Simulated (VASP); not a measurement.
VASP runs on Cr (bcc, AFM order) share one base input (PBE GGA, plane waves, VASP's PBE PAW potentials (set 64)) and change the settings named in each case.

**KPOINTS**
```
Regular mesh
0
G
 11 11 11
```

**POSCAR**
```
Cr
1
    2.8800000000     0.0000000000     0.0000000000
    0.0000000000     2.8800000000     0.0000000000
    0.0000000000     0.0000000000     2.8800000000
Cr
2
Direct
  0.0000000000   0.0000000000   0.0000000000
  0.5000000000   0.5000000000   0.5000000000
```

INCAR:
```
SYSTEM = Cr
PREC = Accurate; ENCUT = 400; LREAL = .FALSE.
LASPH = .TRUE.
EDIFF = 1E-6; NELM = 100; ALGO = Normal
LMAXMIX = 4
ISMEAR = 1; SIGMA = 0.1
GGA = PE
MAGMOM = 1.5 -1.5
ISPIN = 2
ISIF = 2
LWAVE = .FALSE.; LCHARG = .FALSE.; LORBIT = 10
```

POTCAR, in this order: Cr_pv (PBE.64 set). Program: vasp_std.

```tsv
change	E(σ→0) (eV/atom)	pressure (GPa)	−TS (eV)
base run	-9.5295	-4.28	0.0004
AGGAC = 0.0, GGA = BO, LUSE_VDW = .TRUE., PARAM1 = 0.1833333333, PARAM2 = 0.22	-6.4029	-7.97	0.0004
IVDW = 13	-9.9641	-9.82	0.0004
GGA removed, LMIXTAU = .TRUE., METAGGA = R2SCAN	-15.0393	(withheld)	-0.0001
GGA removed, LMIXTAU = .TRUE., METAGGA = TPSS	-17.0039	-7.23	0.0000
GGA = PS	-10.2131	-14.24	0.0008
GGA = 91	-9.4786	-6.64	0.0009
```

**Question.** What pressure belongs in the gap?

**Answer.** 
- GGA removed, LMIXTAU = .TRUE., METAGGA = R2SCAN, pressure (GPa): 10.14

Energies of different potentials or functionals have different zeros.

Left out are runs that ran out of time, are held back, or changed the cell or the kind of run, fixed moments of cells without a moment, rows past the twelfth, gaps on odd meshes, pressures of charged cells and columns that move by less than the noise.

The compound is Cr in the bcc, AFM order structure. The cell was not relaxed at this level. The spin order is the one that the start imposed; others were not tried in this run.
